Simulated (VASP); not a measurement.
# BaZnPF: formation energy of a vacancy on the Zn site, part 2 of 3

Aim: the formation energy and local structure of a vacancy on the Zn site in BaZnPF. The start is a cell from a database of measured crystal structures.

VASP 6.6.1, plane waves and PAW; the level of theory is named at each step.

So far. Step 6 (Relaxing the defect, charge 0): The 4 first neighbours (P) lie 2.53 Å from the site in the perfect crystal and 2.56 Å on average after the relaxation (+1.6 %). Step 6 (Relaxing the defect, charge 0): Levels at the Fermi energy are partly filled: the carrier is shared among close levels or spread over a band.

## 7. Relax the defect, with spin, charge 0

This step: PBE, spin-polarised, with small moments to start from; plane waves and PAW (Ba_sv, Zn, P, F) (VASP 6.6.1).

The run without spin left next to no gap between filled and empty levels, or none was read from it, so the cell relaxes again with spin allowed, from small moments on four atoms at or near the defect.

INCAR reads:

```
SYSTEM = Ba8Zn7P8F8
PREC = Normal
ENCUT = 400
EDIFF = 1E-05
NELM = 120
ISMEAR = 0
SIGMA = 0.05
LREAL = Auto
ALGO = Fast
GGA = PE
NBANDS = 152
ISPIN = 2
MAGMOM = 0 0 0 0 0 0 0 0 0 0 0 0 0 0 0 0.6 0 0.6 0 0.6 0.6 0 0 0 0 0 0 0 0 0 0
LORBIT = 11
LWAVE = True
LCHARG = .FALSE.
NCORE = 4
LASPH = .TRUE.
IBRION = 2
NSW = 40
ISIF = 2
EDIFFG = -0.03
POTIM = 0.4
MAXMIX = 40
ISYM = 0
```

POSCAR reads:

```
Ba8Zn7P8F8
1.0
    8.3788182522      0.0000000000      0.0000000000
    0.0000000000      8.3788182522      0.0000000000
    0.0000000000      0.0000000000      9.5549875554
Ba Zn P F
8 7 8 8
Direct
    0.9999620706      0.2487280386      0.6724040041
    0.9999527738      0.7508937449      0.6723539026
    0.5000316339      0.2485162648      0.6691356678
    0.4998466490      0.7512091077      0.6691072358
    0.2490937404      0.9999292309      0.3284468424
    0.2490035819      0.4998611500      0.3322582965
    0.7510062606      0.9998485859      0.3286386351
    0.7511483528      0.4997123625      0.3322246267
    0.0002185031      0.4993356900      0.0021251184
    0.4995020374      0.9996768257      0.9993248189
    0.5011812689      0.5005521993      0.0007623356
    0.2387249405      0.2385228501      0.0006818705
    0.2374787534      0.7623799334      0.0011121785
    0.7633208539      0.2368369445      0.0005867248
    0.7631137984      0.7623009725      0.0008037477
    0.2560115808      0.0000477406      0.8546350083
    0.2498330746      0.5003502497      0.8558774774
    0.7433296526      0.9994224879      0.8539228295
    0.7510779315      0.4996618602      0.8554833668
    0.0005505838      0.2556554150      0.1472166809
    0.9999690828      0.7428403572      0.1477846533
    0.5008604477      0.2494547820      0.1452831115
    0.5004056470      0.7508201795      0.1461284361
    0.0000133628      0.9998938047      0.5003581756
    0.0000556470      0.4997731985      0.5049204120
    0.4998960158      0.9998924653      0.4962481191
    0.4999660387      0.4998458834      0.5008409598
    0.2488260921      0.2486899247      0.5005302536
    0.2488059769      0.7511180680      0.5004634972
    0.7510703908      0.2485856606      0.5005595628
    0.7509839266      0.7510142618      0.5005416709
```

KPOINTS reads:

```
Automatic mesh
0
Gamma
2 2 1
0 0 0
```

Potentials, in the order of the species: Ba_sv, Zn, P and F (PBE family, release 64).

Command:

```console
$ mpirun -np 4 vasp_std
```

Run time: 1.9 min. Hardware: 4 MPI ranks of Intel Xeon Platinum 8488C (Sapphire Rapids), shared host; peak memory 0.94 GiB.

No atom moved by 0.005 Å in the relaxation.

Numbers from this step:

```
electronic cycles : 20
```

The spin moment in the PAW sphere vanishes on all atoms.

The start already met the threshold, so nothing moved, which says little where the restoring forces are soft.

The 4 first neighbours (P) lie 2.53 Å from the site in the perfect crystal and 2.56 Å on average after the relaxation (+1.6 %).

Levels at the Fermi energy are partly filled: the carrier is shared among close levels or spread over a band.

## 8. Relaxing the defect, charge 2

This step: PBE; plane waves and PAW (Ba_sv, Zn, P, F) (VASP 6.6.1).

This cell carries charge +2, set by NELECT and balanced by a uniform background.

Changes to INCAR since step 7:

```diff
@@ -10,5 +10,4 @@
 GGA = PE
+NELECT = 258
 NBANDS = 152
-ISPIN = 2
-MAGMOM = 0 0 0 0 0 0 0 0 0 0 0 0 0 0 0 0.6 0 0.6 0 0.6 0.6 0 0 0 0 0 0 0 0 0 0
 LORBIT = 11
@@ -19,3 +18,3 @@
 IBRION = 2
-NSW = 40
+NSW = 50
 ISIF = 2
```

POSCAR reads:

```
Ba8Zn7P8F8
1.0
    8.3788182522      0.0000000000      0.0000000000
    0.0000000000      8.3788182522      0.0000000000
    0.0000000000      0.0000000000      9.5549875554
Ba Zn P F
8 7 8 8
Direct
    0.0000000000      0.2500000000      0.6700992200
    0.0000000000      0.7500000000      0.6700992200
    0.5000000000      0.2500000000      0.6700992200
    0.5000000000      0.7500000000      0.6700992200
    0.2500000000      0.0000000000      0.3299007800
    0.2500000000      0.5000000000      0.3299007800
    0.7500000000      0.0000000000      0.3299007800
    0.7500000000      0.5000000000      0.3299007800
    0.0000000000      0.5000000000      0.0000000000
    0.5000000000      0.0000000000      0.0000000000
    0.5000000000      0.5000000000      0.0000000000
    0.2573140600      0.2523154900      0.0020818300
    0.2481596200      0.7440991400      0.0005257900
    0.7503903200      0.2456055200      0.9978548600
    0.7497420500      0.7466173600      0.9996914600
    0.2503418700      0.0001274100      0.8508073900
    0.2500000000      0.5000000000      0.8523970100
    0.7470703600      0.0026196500      0.8508226200
    0.7500000000      0.5000000000      0.8523970100
    0.9999281600      0.2455289100      0.1466174400
    0.0001937100      0.7509767200      0.1445192000
    0.5000000000      0.2500000000      0.1476029900
    0.5000000000      0.7500000000      0.1476029900
    0.0000000000      0.0000000000      0.5000000000
    0.0000000000      0.5000000000      0.5000000000
    0.5000000000      0.0000000000      0.5000000000
    0.5000000000      0.5000000000      0.5000000000
    0.2500000000      0.2500000000      0.5000000000
    0.2500000000      0.7500000000      0.5000000000
    0.7500000000      0.2500000000      0.5000000000
    0.7500000000      0.7500000000      0.5000000000
```

KPOINTS is that of step 7.

Command:

```console
$ mpirun -np 4 vasp_std
```

Elapsed: 4.6 min, on 4 MPI ranks; peak memory 0.81 GiB; 18 min of CPU time.

Step by step:

```csv
step,energy less that of the first step (eV),largest force (eV/Å)
1,0.0000,1.0109
2,-0.2162,0.7335
3,-0.3836,0.2330
4,-0.3848,0.2055
5,-0.4017,0.1257
6,-0.4103,0.1023
7,-0.4104,0.0975
8,-0.4124,0.0618
9,-0.4135,0.0434
10,-0.4135,0.0484
11,-0.4143,0.0311
12,-0.4148,0.0321
13,-0.4154,0.0246
```

The atoms that moved most (Å):

```
atom      dx      dy      dz  length
 P16   0.034  -0.004   0.134   0.138
 P20   0.007   0.068  -0.115   0.134
 P18  -0.017  -0.030   0.122   0.127
Zn12  -0.087  -0.057  -0.021   0.106
 P21  -0.003  -0.049  -0.090   0.103
Zn13  -0.021   0.083  -0.006   0.086
Zn15   0.036   0.060  -0.001   0.070
 Ba3   0.000  -0.002  -0.060   0.060
```

The relaxed structure:

```xyz
31
Lattice="8.3788 0.0000 0.0000 0.0000 8.3788 0.0000 0.0000 0.0000 9.5550" Properties=species:S:1:pos:R:3 pbc="T T T"
Ba    0.0000    2.0865    6.3793
Ba   -0.0006    6.2877    6.3798
Ba    4.1889    2.0931    6.3424
Ba    4.1887    6.2807    6.3433
Ba    2.0875   -0.0022    3.1730
Ba    2.0943    4.1874    3.2048
Ba    6.2916   -0.0024    3.1752
Ba    6.2858    4.1877    3.2052
Zn   -0.0029    4.1819    0.0108
Zn    4.1897   -0.0015   -0.0116
Zn    4.1949    4.1893   -0.0004
Zn    2.0686    2.0570   -0.0010
Zn    2.0582    6.3180   -0.0014
Zn    6.3292    2.0427    9.5506
Zn    6.3179    6.3158    9.5515
P     2.1314   -0.0033    8.2630
P     2.1089    4.1849    8.1700
P     6.2422   -0.0084    8.2514
P     6.2724    4.1806    8.1674
P     8.3848    2.1252    1.2856
P    -0.0015    6.2431    1.2908
P     4.1975    2.1047    1.3848
P     4.1888    6.2710    1.3862
F     0.0006   -0.0020    4.7772
F     0.0005    4.1881    4.7894
F     4.1879   -0.0018    4.7615
F     4.1893    4.1881    4.7716
F     2.0804    2.0806    4.7748
F     2.0797    6.2960    4.7764
F     6.2984    2.0808    4.7748
F     6.2976    6.2952    4.7759
```

This step gave:

```
electronic cycles       : 103
electrons               : 258
free energy (TOTEN)     : -143.7625 eV
energy at zero smearing : -143.7492 eV
Fermi energy            : 2.512 eV
```

The run ended after 13 ionic steps, 0.415 eV below its first step, once the forces on the free atoms met EDIFFG = -0.03.

The 4 first neighbours (P) lie 2.53 Å from the site in the perfect crystal and 2.49 Å on average after the relaxation (-1.3 %).

Levels at the Fermi energy are partly filled: the carrier is shared among close levels or spread over a band.

## 9. Relax the defect, with spin, charge 2

This step: PBE, spin-polarised, with small moments to start from; plane waves and PAW (Ba_sv, Zn, P, F) (VASP 6.6.1).

This cell carries charge +2, set by NELECT and balanced by a uniform background.

Changes to INCAR since step 8:

```diff
@@ -12,2 +12,4 @@
 NBANDS = 152
+ISPIN = 2
+MAGMOM = 0 0 0 0 0 0 0 0 0 0 0 0 0 0 0 0.6 0 0.6 0 0.6 0.6 0 0 0 0 0 0 0 0 0 0
 LORBIT = 11
@@ -18,3 +20,3 @@
 IBRION = 2
-NSW = 50
+NSW = 40
 ISIF = 2
```

POSCAR reads:

```
Ba8Zn7P8F8
1.0
    8.3788182522      0.0000000000      0.0000000000
    0.0000000000      8.3788182522      0.0000000000
    0.0000000000      0.0000000000      9.5549875554
Ba Zn P F
8 7 8 8
Direct
    0.0000030027      0.2490186163      0.6676358265
    0.9999337649      0.7504268258      0.6676950977
    0.4999418960      0.2498115931      0.6637745452
    0.4999187764      0.7495885405      0.6638727332
    0.2491395585      0.9997393372      0.3320793484
    0.2499514882      0.4997554264      0.3354107693
    0.7508985776      0.9997181013      0.3323107533
    0.7501994421      0.4997941550      0.3354497025
    0.9996515214      0.4991042975      0.0011260719
    0.5000355939      0.9998177658      0.9987857969
    0.5006565161      0.4999814561      0.9999534351
    0.2468858035      0.2454992557      0.9998931181
    0.2456379009      0.7540383655      0.9998485931
    0.7553830800      0.2437978910      0.9995431624
    0.7540298395      0.7537758612      0.9996303673
    0.2543773779      0.9996041440      0.8647822877
    0.2516943987      0.4994624910      0.8550519127
    0.7450020745      0.9989932461      0.8635648376
    0.7486017165      0.4989485155      0.8547799487
    0.0007095305      0.2536404876      0.1345438510
    0.9998190851      0.7451090865      0.1350918126
    0.5009634421      0.2511958486      0.1449321359
    0.4999267930      0.7484294388      0.1450744281
    0.0000759132      0.9997669204      0.4999669787
    0.0000615712      0.4998404154      0.5012478152
    0.4998236851      0.9997830932      0.4983286650
    0.4999924351      0.4998406037      0.4993872008
    0.2482965452      0.2483172361      0.4997184141
    0.2482109297      0.7514167158      0.4998875692
    0.7517028162      0.2483455856      0.4997157386
    0.7516150744      0.7513288835      0.4998376732
```

KPOINTS is that of step 8.

Command:

```console
$ mpirun -np 4 vasp_std
```

It took 3.5 min on 4 MPI ranks; peak memory 0.99 GiB; 14 min of CPU time.

Relaxation path:

```
step  energy less that of the first step (eV)  largest force (eV/Å)
   1                                   0.0000                0.0858
   2                                  -0.0013                0.0657
   3                                  -0.0031                0.0387
   4                                  -0.0032                0.0393
   5                                  -0.0042                0.0328
   6                                  -0.0062                0.0246
```

The atoms that moved most (Å):

| atom | dx | dy | dz | length |
| --- | --- | --- | --- | --- |
| P20 | -0.003 | 0.001 | 0.024 | 0.024 |
| P16 | 0.000 | 0.000 | -0.021 | 0.021 |
| Zn10 | 0.000 | -0.002 | -0.019 | 0.019 |
| P21 | 0.000 | 0.002 | 0.018 | 0.018 |
| P18 | 0.005 | 0.000 | -0.014 | 0.015 |
| Zn12 | -0.013 | -0.008 | 0.000 | 0.015 |
| Zn9 | 0.002 | 0.002 | 0.015 | 0.015 |
| Zn15 | 0.010 | 0.009 | 0.002 | 0.014 |

The relaxed structure:

```
Ba Zn P F
1.0
     8.37882    0.00000    0.00000
     0.00000    8.37882    0.00000
     0.00000    0.00000    9.55499
Ba Zn P F
8 7 8 8
Direct
  0.00008 0.24823 0.66840
  0.00001 0.75119 0.66847
  0.50001 0.24876 0.66345
  0.49993 0.75067 0.66347
  0.24847 0.99970 0.33118
  0.24894 0.49973 0.33587
  0.75155 0.99967 0.33136
  0.75119 0.49967 0.33593
  0.99989 0.49929 0.00266
  0.50005 0.99962 0.99679
  0.50045 0.49968 0.99988
  0.24532 0.24460 0.99990
  0.24480 0.75489 0.99987
  0.75604 0.24335 0.99959
  0.75528 0.75482 0.99983
  0.25433 0.99963 0.86261
  0.25136 0.49970 0.85596
  0.74560 0.99905 0.86205
  0.74886 0.49925 0.85583
  0.00040 0.25372 0.13709
  0.99986 0.74541 0.13695
  0.50074 0.25075 0.14362
  0.50002 0.74872 0.14388
  0.00005 0.99968 0.49995
  0.00005 0.49973 0.50266
  0.49992 0.99974 0.49696
  0.49999 0.49970 0.49957
  0.24839 0.24826 0.49971
  0.24836 0.75123 0.49976
  0.75164 0.24826 0.49980
  0.75156 0.75118 0.49985
```

This step gave:

```yaml
electronic_cycles: 44
free_energy_toten: -143.7786 eV
energy_at_zero_smearing: -143.7699 eV
fermi_energy: 2.495 eV
moment_of_the_cell_from_the_last_line_of_the_log: 1.356 μB
```

Spin moment in the PAW sphere by element, in μB:

```
element  atoms   mean  spread (r.m.s.)  least  largest
     Ba      8  0.005            0.003  0.002    0.008
     Zn      7  0.005            0.001  0.004    0.006
      P      8  0.069            0.038  0.031    0.107
      F      8  0.002            0.001  0.001    0.004
```

The atoms nearest the centre:

```
atom  distance (Å)  spin moment in the PAW sphere (μB)
 P20          2.50                               0.106
 P21          2.50                               0.107
 P16          2.50                               0.107
 P18          2.51                               0.106
Zn14          2.89                               0.006
Zn15          2.90                               0.006
Zn13          2.90                               0.006
Zn12          2.90                               0.006
 Ba5          3.79                               0.002
 Ba7          3.79                               0.002
 Ba1          3.79                               0.002
 Ba2          3.79                               0.002
 Zn9          4.18                               0.004
Zn10          4.19                               0.004
```

The run ended after 6 ionic steps, 0.006 eV below its first step, once the forces on the free atoms met EDIFFG = -0.03.

The 4 first neighbours (P) lie 2.53 Å from the site in the perfect crystal and 2.50 Å on average after the relaxation (-0.9 %).

Levels at the Fermi energy are partly filled: the carrier is shared among close levels or spread over a band.

## 10. The defect cell, charge -2

This step: PBE; plane waves and PAW (Ba_sv, Zn, P, F) (VASP 6.6.1).

This cell carries charge -2, set by NELECT and balanced by a uniform background.

Changes to INCAR since step 9:

```diff
@@ -10,6 +10,4 @@
 GGA = PE
-NELECT = 258
+NELECT = 262
 NBANDS = 152
-ISPIN = 2
-MAGMOM = 0 0 0 0 0 0 0 0 0 0 0 0 0 0 0 0.6 0 0.6 0 0.6 0.6 0 0 0 0 0 0 0 0 0 0
 LORBIT = 11
@@ -20,3 +18,3 @@
 IBRION = 2
-NSW = 40
+NSW = 50
 ISIF = 2
```

POSCAR reads:

```
Ba8Zn7P8F8
1.0
    8.3788182522      0.0000000000      0.0000000000
    0.0000000000      8.3788182522      0.0000000000
    0.0000000000      0.0000000000      9.5549875554
Ba Zn P F
8 7 8 8
Direct
    0.0000000000      0.2500000000      0.6700992200
    0.0000000000      0.7500000000      0.6700992200
    0.5000000000      0.2500000000      0.6700992200
    0.5000000000      0.7500000000      0.6700992200
    0.2500000000      0.0000000000      0.3299007800
    0.2500000000      0.5000000000      0.3299007800
    0.7500000000      0.0000000000      0.3299007800
    0.7500000000      0.5000000000      0.3299007800
    0.0000000000      0.5000000000      0.0000000000
    0.5000000000      0.0000000000      0.0000000000
    0.5000000000      0.5000000000      0.0000000000
    0.2525866300      0.2507539400      0.0008918000
    0.2493921800      0.7531094800      0.9964530100
    0.7484895500      0.2508698300      0.0056559600
    0.7472628700      0.7461364700      0.9982314400
    0.2534704400      0.9991585700      0.8565550900
    0.2500000000      0.5000000000      0.8523970100
    0.7449205300      0.0005498900      0.8562141500
    0.7500000000      0.5000000000      0.8523970100
    0.0009808000      0.2489961000      0.1451821100
    0.0023203700      0.7492956200      0.1470417800
    0.5000000000      0.2500000000      0.1476029900
    0.5000000000      0.7500000000      0.1476029900
    0.0000000000      0.0000000000      0.5000000000
    0.0000000000      0.5000000000      0.5000000000
    0.5000000000      0.0000000000      0.5000000000
    0.5000000000      0.5000000000      0.5000000000
    0.2500000000      0.2500000000      0.5000000000
    0.2500000000      0.7500000000      0.5000000000
    0.7500000000      0.2500000000      0.5000000000
    0.7500000000      0.7500000000      0.5000000000
```

KPOINTS is that of step 9.

Command:

```console
$ mpirun -np 4 vasp_std
```

Wall time 4.9 min (4 MPI ranks); peak memory 0.8 GiB.

(Part 2 of 3 ends here.)

[Lines on the potential files, build, host, timing and source positions are cut from VASP's logs without a mark.]

[Logs are printed without paths, hosts, clocks, repeated set-up lines and the standing remarks that a program may print on its own settings, such as how far it seeks lower states.]

[Hosts, paths, dates, database ids (printed as entryN), source tags and the programs' standing remarks are cut or masked in the printed files.]

[In band tables of VASP the shares of atoms and orbitals are scaled to a sum of 1 inside the atoms' spheres.]

[Runs that stopped without an error message from VASP are left out.]
